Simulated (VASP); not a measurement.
```yaml
crystal:
  lattice:
    - [0.00000, 2.29540, 2.29540]
    - [2.29540, 0.00000, 2.29540]
    - [2.29540, 2.29540, 0.00000]
  atoms:
    - { symbol: Li, position: [0.25000, 0.25000, 0.25000] }
    - { symbol: Li, position: [0.75000, 0.75000, 0.75000] }
    - { symbol: O, position: [0.00000, 0.00000, 0.00000] }
```

All values below come from PBEsol GGA, VASP's PBE PAW potentials (set 64) (plane waves; VASP). Settings: 600 eV cut-off, 12×12×12 Γ-centred mesh, Gaussian smearing of 0.050 eV, potentials Li_sv O.

Each row applies one change to this cell, which was relaxed at other settings and keeps the small stress of the first row; at a fixed cut-off the stress holds a Pulay part, so it need not integrate to ΔE exactly. Stress is in GPa, positive when the cell is compressed; gaps are those on the k-mesh, and 0.00 means metallic.

```csv
change,ΔE (meV/atom),σxx,σyy,σzz,"largest shear component, with its sign (GPa)",largest force (eV/Å),gap (eV)
none,0.0,-0.56,-0.56,-0.56,0.00,0.000,4.85
shear strain γ_xy = +0.5 %,0.0,-0.56,-0.56,-0.56,-0.30,0.002,4.85
shear strain γ_xy = -0.5 %,0.0,-0.56,-0.56,-0.56,0.30,0.002,4.85
shear strain γ_xy = +1.0 %,0.1,-0.55,-0.55,-0.56,-0.59,0.004,4.84
shear strain γ_xy = -1.0 %,0.1,-0.55,-0.55,-0.56,0.59,0.004,4.84
shear strain γ_xy = +1.5 % with the ions relaxed,0.3,-0.53,-0.53,-0.55,-0.89,0.004,4.83
shear strain γ_xy = -1.5 % with the ions relaxed,0.3,-0.53,-0.53,-0.55,0.89,0.004,4.83
shear strain γ_xy = +2.0 % with the ions relaxed,0.6,-0.52,-0.52,-0.54,-1.18,0.000,4.82
shear strain γ_xy = -2.0 % with the ions relaxed,0.6,-0.52,-0.52,-0.54,1.18,0.000,4.82
shear strain γ_xy = +2.5 % with the ions relaxed,0.9,-0.49,-0.49,-0.53,-1.47,0.000,4.82
shear strain γ_xy = -2.5 % with the ions relaxed,0.9,-0.49,-0.49,-0.53,1.47,0.000,4.82
shear strain γ_xy = +3.0 % with the ions relaxed,1.3,-0.47,-0.47,-0.51,-1.77,0.000,4.81
shear strain γ_xy = -3.0 % with the ions relaxed,1.3,-0.47,-0.47,-0.51,1.77,0.000,4.81
```

Failed runs are left out, and for metals the shear rows, which the mesh's noise covers.

The compound is Li2O in the antifluorite structure.
